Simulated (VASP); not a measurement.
Write the native input for VASP 6.6.1 that does the following.

```yaml
Task: single point
Functional: PBE
Dispersion: D3(BJ)
Potentials_or_basis: VASP PAW PBE potentials, release 64 (In_d, As, Cl)
Cutoff: 520 eV
k_mesh: 6 × 6 × 1
Occupations: gaussian, width 0.1 eV
Spin: no spin polarisation
Dipole_correction: yes
Further_INCAR_settings: ALGO = Normal; EDIFF = 1e-06; NBANDS = 24
```

The structure of InAsCl2 lies in POSCAR:

```
InAsCl2
1.0
    4.2621300000      0.0000000000      0.0000000000
   -2.1310650000      3.6911128542      0.0000000000
    0.0000000000      0.0000000000     32.0000000000
In As Cl
1 1 2
Direct
    0.3333333333      0.6666666667      0.5135937500
    0.6666666667      0.3333333333      0.4864062500
    0.3333333333      0.6666666667      0.5898437500
    0.6666666667      0.3333333333      0.4173437500
```

The cell was built by a generator and needn't be a form met in nature.

These files were run (other wordings do the same):

INCAR

```
SYSTEM = InAsCl2
PREC = Accurate ; ENCUT = 520
EDIFF = 1E-6 ; ISMEAR = 0
SIGMA = 0.1 ; LREAL = .FALSE.
LASPH = .TRUE. ; NELM = 100
ALGO = Normal ; ISIF = 2
LWAVE = .FALSE. ; LCHARG = .TRUE.
LDIPOL = .TRUE. ; IDIPOL = 3
DIPOL = 0.5 0.5 0.502 ; GGA = PE
IVDW = 12 ; LELF = .TRUE.
LVHAR = .TRUE. ; LVACPOTAV = .TRUE.
NBANDS = 24
```

KPOINTS

```
regular mesh
0
G
  6 6 1
  0 0 0
```

Potentials or basis: VASP PAW PBE potentials, release 64 (In_d, As, Cl).

The run is started by

```console
$ cat potpaw_PBE.64/In_d/POTCAR potpaw_PBE.64/As/POTCAR potpaw_PBE.64/Cl/POTCAR > POTCAR
$ mpirun -np 1 vasp_std > vasp.out
```

Results of the run:

| Item | Value |
| --- | --- |
| Largest force | 1.154 eV/Å |
| Band gap on the k mesh | 0.93 eV, direct |
| Dispersion energy per atom | -0.160 eV |
| Ionisation potential of the upper face | 7.51 eV |

Caveat: spin-orbit coupling is left out, which moves the levels of the heavy elements.

It took 3.3 min on 1 thread of Intel(R) Xeon(R) Platinum 8259CL CPU @ 2.50GHz (Skylake/Cascade Lake), with other jobs on the host, peak memory 0.58 GiB.
